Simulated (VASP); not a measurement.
Input:

```xyz
2
Lattice="2.8379 0.0000 0.0000 0.0000 2.8379 0.0000 0.0000 0.0000 3.7207" Properties=species:S:1:pos:R:3 pbc="T T T"
Cu     0.0000     0.0000     0.0000
Au     1.4190     1.4190     1.8604
```

Method: PBE GGA, VASP's PBE PAW potentials (set 64) (plane waves; VASP). Run with 480 eV cut-off, 16×16×12 Γ-centred mesh, first-order Methfessel-Paxton smearing of 0.10 eV, potentials Cu Au.

Each row applies one change to this cell, which was relaxed at other settings and keeps the small stress of the first row; at a fixed cut-off the stress holds a Pulay part, so it need not integrate to ΔE exactly. Stress is in GPa, positive when the cell is compressed.

| change | ΔE (meV/atom) | σxx | σyy | σzz | largest shear component, with its sign (GPa) | largest force (eV/Å) |
|---|---|---|---|---|---|---|
| none | 0.0 | 0.69 | 0.69 | -0.54 | 0.00 | 0.000 |
| biaxial strain of +0.5 % in the xy plane | -0.2 | -0.77 | -0.77 | -1.79 | 0.00 | 0.000 |
| biaxial strain of -0.5 % in the xy plane | 1.6 | 2.24 | 2.24 | 0.79 | 0.00 | 0.000 |
| biaxial strain of +1.0 % in the xy plane | 1.0 | -2.15 | -2.15 | -2.98 | 0.00 | 0.000 |
| biaxial strain of -1.0 % in the xy plane | 4.6 | 3.86 | 3.86 | 2.20 | 0.00 | 0.000 |
| biaxial strain of +1.5 % in the xy plane | 3.5 | -3.45 | -3.45 | -4.09 | 0.00 | 0.000 |
| biaxial strain of -1.5 % in the xy plane | 9.1 | 5.57 | 5.57 | 3.73 | 0.00 | 0.000 |
| biaxial strain of +2.0 % in the xy plane | 7.1 | -4.69 | -4.69 | -5.12 | 0.00 | 0.000 |
| biaxial strain of -2.0 % in the xy plane | 15.3 | 7.34 | 7.34 | 5.41 | 0.00 | 0.000 |
| biaxial strain of +2.5 % in the xy plane | 12.0 | -5.86 | -5.86 | -6.04 | 0.00 | 0.000 |
| biaxial strain of -2.5 % in the xy plane | 23.0 | 9.20 | 9.20 | 7.21 | 0.00 | 0.000 |
| biaxial strain of +3.0 % in the xy plane | 17.9 | -6.99 | -6.99 | -6.89 | 0.00 | 0.000 |
| biaxial strain of -3.0 % in the xy plane | 32.5 | 11.22 | 11.22 | 9.07 | 0.00 | 0.000 |

Failed runs are left out, and for metals the shear rows, which the mesh's noise covers.

The compound is CuAu in the L1_0 structure.
